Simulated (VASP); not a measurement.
# TiNbB4 (I4/mmm) in VASP: relaxation of cell and atoms with PBE

Aim: the relaxation of cell and atoms of TiNbB4 with PBE.

Program: VASP 6.6.1. These are calculated values, not measurements. Logs are shortened: lines on timing, memory, paths and dates and some standing lists are left out, and cuts for length are marked.

**1. The cell of the first run**

It takes space group I4/mmm (No. 139, tetragonal). Conventional cell: a = 5.693 Å, b = 5.693 Å, c = 4.954 Å, α = 90.00°, β = 90.00°, γ = 90.00°. Within 2.7 Å of Ti (site symmetry 4/mmm) lie 4 B at 2.07 Å and 2 Nb at 2.48 Å. Nb (site symmetry 4/mmm) has 2 Ti at 2.48 Å and 16 B at 2.95 to 3.23 Å within 3.3 Å. B (site symmetry m2m) has 1 B at 1.55 Å and 1 Ti at 2.07 Å within 2.1 Å.

The cell was generated, and may not be a known phase.

**2. Relaxation of cell and atoms, PBE**

The input, INCAR:

```
ALGO = Normal
EDIFF = 1E-7
EDIFFG = -0.01
ENCUT = 500
GGA = PE
GGA_COMPAT = False
IBRION = 2
ISIF = 3
ISMEAR = 0
LASPH = True
LCHARG = False
LREAL = False
LWAVE = False
NELM = 120
NELMIN = 4
NSW = 100
PREC = Accurate
SIGMA = 0.1
```

The input, KPOINTS:

```
k-points
0
Gamma
  10 10 10
```

The input, POSCAR:

```
TiNbB4
1.0
   -2.8465520419      2.8465520419      2.4768107312
    2.8465520419     -2.8465520419      2.4768107312
    2.8465520419      2.8465520419     -2.4768107312
Ti Nb B
1 1 4
Direct
    0.0000000000      0.0000000000      0.0000000000
    0.5000000000      0.5000000000      0.0000000000
    0.0000000000      0.3639735283      0.3639735283
    0.0000000000      0.6360264717      0.6360264717
    0.6360264717      0.0000000000      0.6360264717
    0.3639735283      0.0000000000      0.3639735283
```

Potentials or basis: VASP PAW PBE potentials, release 64 (Ti_sv, Nb_sv, B).

On the command line:

```console
cat potpaw_PBE.64/Ti_sv/POTCAR potpaw_PBE.64/Nb_sv/POTCAR potpaw_PBE.64/B/POTCAR > POTCAR
mpirun -np 1 vasp_std > vasp.out
```

OUTCAR:

```text
EDIFF = 1E-7
   EDIFFG = -0.01
   ENCUT = 500
   GGA = PE
   IBRION = 2
   ISIF = 3
   ISMEAR = 0
   LASPH = True
   LREAL = False
   NELM = 120
   NELMIN = 4
   NSW = 100
   PREC = Accurate

 ion  position               nearest neighbor table
   1  0.000  0.000  0.000-   3 2.07   4 2.07   5 2.07   6 2.07   2 2.48   2 2.48
   2  0.500  0.500  0.000-   1 2.48   1 2.48
   3  0.000  0.364  0.364-   4 1.55   1 2.07
   4  0.000  0.636  0.636-   3 1.55   1 2.07
   5  0.636  0.000  0.636-   6 1.55   1 2.07
   6  0.364  0.000  0.364-   5 1.55   1 2.07

  LATTYP: Found a body centered tetragonal cell.
 ALAT       =     5.6931040838
 C/A-ratio  =     0.8701090634

  Lattice vectors:

 A1 = (  -2.8465520419,   2.8465520419,   2.4768107312)
 A2 = (   2.8465520419,  -2.8465520419,   2.4768107312)
 A3 = (   2.8465520419,   2.8465520419,  -2.4768107312)

Analysis of symmetry for initial positions (statically):
=====================================================================
 Subroutine PRICEL returns:
 Original cell was already a primitive cell.

 Routine SETGRP: Setting up the symmetry group for a
 body centered tetragonal supercell.

 Subroutine GETGRP returns: Found 16 space group operations
 (whereof 16 operations were pure point group operations)
 out of a pool of 16 trial point group operations.

The static configuration has the point symmetry D_4h.

Analysis of symmetry for dynamics (positions and initial velocities):
=====================================================================
 Subroutine PRICEL returns:
 Original cell was already a primitive cell.

 Routine SETGRP: Setting up the symmetry group for a
 body centered tetragonal supercell.

 Subroutine GETGRP returns: Found 16 space group operations
 (whereof 16 operations were pure point group operations)
 out of a pool of 16 trial point group operations.

The dynamic configuration has the point symmetry D_4h.

 Subroutine INISYM returns: Found 16 space group operations
 (whereof 16 operations are pure point group operations),
 and found     1 'primitive' translations

----------------------------------------------------------------------------------------

                                     Primitive cell

  volume of cell :      80.2770

  direct lattice vectors                    reciprocal lattice vectors
    -2.846552042  2.846552042  2.476810731     0.000000000  0.175651101  0.201872510
     2.846552042 -2.846552042  2.476810731     0.175651101  0.000000000  0.201872510
     2.846552042  2.846552042 -2.476810731     0.175651101  0.175651101  0.000000000

[... 96 lines left out ...]
   NFREE  =      1    steps in history (QN), initial steepest desc. (CG)
   ISIF   =      3    stress and relaxation
   ISYM   =      2    0-nonsym 1-usesym 2-fastsym
   POTIM  = 0.5000    time-step for ionic-motion
   TEBEG  =    0.0;   TEEND  =   0.0 temperature during run
   PSTRESS=    0.0 pullay stress
   NELECT =      37.0000    total number of electrons
   NUPDOWN=      -1.0000    fix difference up-down
   EMIN   =  10.00;   EMAX   =-10.00  energy-range for DOS
   EFERMI =   0.00;   METHOD = LEGACY
   ISMEAR =     0;   SIGMA  =   0.10  broadening in eV -4-tet -1-fermi 0-gaus
   EFERMI_NEDOS =   21; number of points for ismear=-14 and -15
   IALGO  =     38    algorithm
   IMIX   =      4    mixing-type and parameters
     AMIX     =   0.40;   BMIX     =  1.00
     AMIX_MAG =   1.60;   BMIX_MAG =  1.00
  volume/ion in A,a.u.               =      13.38        90.29
  Fermi-wavevector in a.u.,A,eV,Ry     =   1.264576  2.389703 21.757802  1.599153
  Thomas-Fermi vector in A             =   2.397874
   LORBIT       =      0    0 simple, 1 ext, 2 COOP (PROOUT), +10 PAW based schemes
   GGA     = PE    functional components
   LHFCALC =     F    Hartree Fock is set to
   AEXX    =    0.0000 exact exchange contribution
   IVDW    =     0    specifies the selected vdW correction
   LEPSILON=     F    determine dielectric tensor
   LRPA    =     F    only Hartree local field effects (RPA)
 conjugate gradient relaxation of ions
 non-spin polarized calculation
 Gauss-broadening in eV      SIGMA  =   0.10
  energy-cutoff  :      500.00
  volume of cell :       80.28
 maximum number of plane-waves:      2061
   NGX = 17   NGY = 17   NGZ = 17

--------------------------------------- Ionic step        1  -------------------------------------------

 number of electron      37.0000001 magnetization

 Free energy of the ion-electron system (eV)
  ---------------------------------------------------
  ext. energy  EPLUGINS =         0.00000000
  ---------------------------------------------------
  free energy    TOTEN  =       -36.11842342 eV

  energy without entropy =      -36.09085458  energy(sigma->0) =      -36.10463900

------------------------ aborting loop because EDIFF is reached ----------------------------------------

  FORCE on cell =-STRESS in cart. coord.  units (eV):
  Direction    XX          YY          ZZ          XY          YZ          ZX
  --------------------------------------------------------------------------------------
  -------------------------------------------------------------------------------------
  Total       -0.0987757     -0.0987757     -0.3340967      0.0000000     -0.0000000      0.0000000
  in kB       -1.9713772     -1.9713772     -6.6679410      0.0000000     -0.0000000      0.0000000
  external PRESSURE =      -3.5368985 kB  Pullay stress =       0.0000000 kB
[... 187 lines left out ...]
--------------------------------------- Ionic step        6  -------------------------------------------

 number of electron      37.0000002 magnetization

 Free energy of the ion-electron system (eV)
  ---------------------------------------------------
  ext. energy  EPLUGINS =         0.00000000
  ---------------------------------------------------
  free energy    TOTEN  =       -36.11945893 eV

  energy without entropy =      -36.09233958  energy(sigma->0) =      -36.10589925

 E-fermi :   5.5793     XC(G=0): -10.8725

 val. band max:        5.5784654088   @ k =  -0.2000   0.3000   0.2000
 cond. band min:       5.5848253465   @ k =  -0.1000   0.3000   0.1000
 fundamental gap:      0.0063599377
 Fermi energy:         5.5792631417

 k-point     1 :       0.0000    0.0000    0.0000
  band No.  band energies     occupation
      1     -49.9132      2.00000
      2     -49.5718      2.00000
      3     -26.9749      2.00000
      4     -26.1276      2.00000
      5     -26.1276      2.00000
      6     -25.7906      2.00000
[... 589 lines left out ...]
     21       6.9330      0.00000
     22       7.7062      0.00000

 [... further k-points ...]
[... 5 lines left out ...]
  --------------------------------------------------------------------------------------
  -------------------------------------------------------------------------------------
  Total        0.0528658      0.0528658     -0.0288169      0.0000000      0.0000000      0.0000000
  in kB        1.0609345      1.0609345     -0.5783119      0.0000000      0.0000000      0.0000000
  external PRESSURE =       0.5145190 kB  Pullay stress =       0.0000000 kB
[... 21 lines left out ...]
  FREE ENERGIE OF THE ION-ELECTRON SYSTEM (eV)
  ---------------------------------------------------
  free  energy   TOTEN  =       -36.1194589282 eV

  energy  without entropy=      -36.0923395801  energy(sigma->0) =      -36.10589925

 reached required accuracy - stopping structural energy minimisation
```

OSZICAR:

```text
N       E                     dE             d eps       ncg     rms          rms(c)
DAV:   1     0.363303516498E+03    0.36330E+03   -0.17965E+04  4488   0.163E+03
[... 68 lines left out ...]
DAV:   1    -0.361200245090E+02   -0.68097E-03   -0.22598E-02  4530   0.152E+00    0.137E-01
DAV:   2    -0.361196684706E+02    0.35604E-03   -0.37817E-03  6262   0.439E-01    0.840E-02
DAV:   3    -0.361195227223E+02    0.14575E-03   -0.14463E-03  7966   0.273E-01    0.484E-02
DAV:   4    -0.361194713429E+02    0.51379E-04   -0.46729E-04  7226   0.209E-01    0.288E-02
DAV:   5    -0.361194596313E+02    0.11712E-04   -0.10465E-04  6316   0.108E-01    0.899E-03
DAV:   6    -0.361194595344E+02    0.96926E-07   -0.24709E-05  6688   0.299E-02    0.487E-03
DAV:   7    -0.361194589276E+02    0.60675E-06   -0.39026E-06  6772   0.136E-02    0.119E-03
DAV:   8    -0.361194589282E+02   -0.54479E-09   -0.21820E-07  3990   0.429E-03
   6 F= -.36119459E+02 E0= -.36105899E+02  d E =-.115481E-03
```

Wall time 23 min (1 thread of Oxide Virtual Turin-like, shared host); peak memory 0.31 GiB.

What came out:

| Property | Result |
| --- | --- |
| Free energy | -36.1195 eV |
| Relaxed volume | 13.31 Å³/atom |
| Relaxed cell | a = 4.719 Å, b = 4.719 Å, c = 4.719 Å, α = 105.85°, β = 105.85°, γ = 116.99° |
| Space group after relaxing (to 0.1 Å) | I4/mmm (No. 139) |
| Energy gained by relaxing | 0.2 meV/atom |
| Ionic steps | 6 |
| Pressure after relaxing | 0.1 GPa |
| Band gap on the k mesh | zero (an odd number of electrons rules out a gap without spin polarisation) |

Stress tensor (GPa, compression positive):
```
 0.11  0.00  0.00
 0.00  0.11  0.00
 0.00  0.00 -0.06
```

The path:
```csv
step,energy change (eV),largest force (eV/Å),pressure (GPa),volume (Å³)
1,0.0000,0.0779,-0.35,80.28
2,-0.0003,0.1382,-0.14,79.93
3,-0.0006,0.0443,-0.24,80.08
4,-0.0009,0.0109,0.17,79.76
5,-0.0009,0.0008,0.09,79.83
6,-0.0010,0.0003,0.05,79.84
```

Final structure:
```
Ti Nb B
1.0
    -2.84492    2.84492    2.46601
     2.84492   -2.84492    2.46601
     2.84492    2.84492   -2.46601
Ti Nb B
1 1 4
Cartesian
  2.8449 -2.8449 2.4660
  0.0000 0.0000 2.4660
  2.0696 0.0000 0.0000
  3.6203 0.0000 0.0000
  2.8449 0.7753 2.4660
  0.0000 2.0696 0.0000
```

Caveat: an odd number of electrons without spin polarisation forces a metal; a magnetic or distorted state may lie lower.
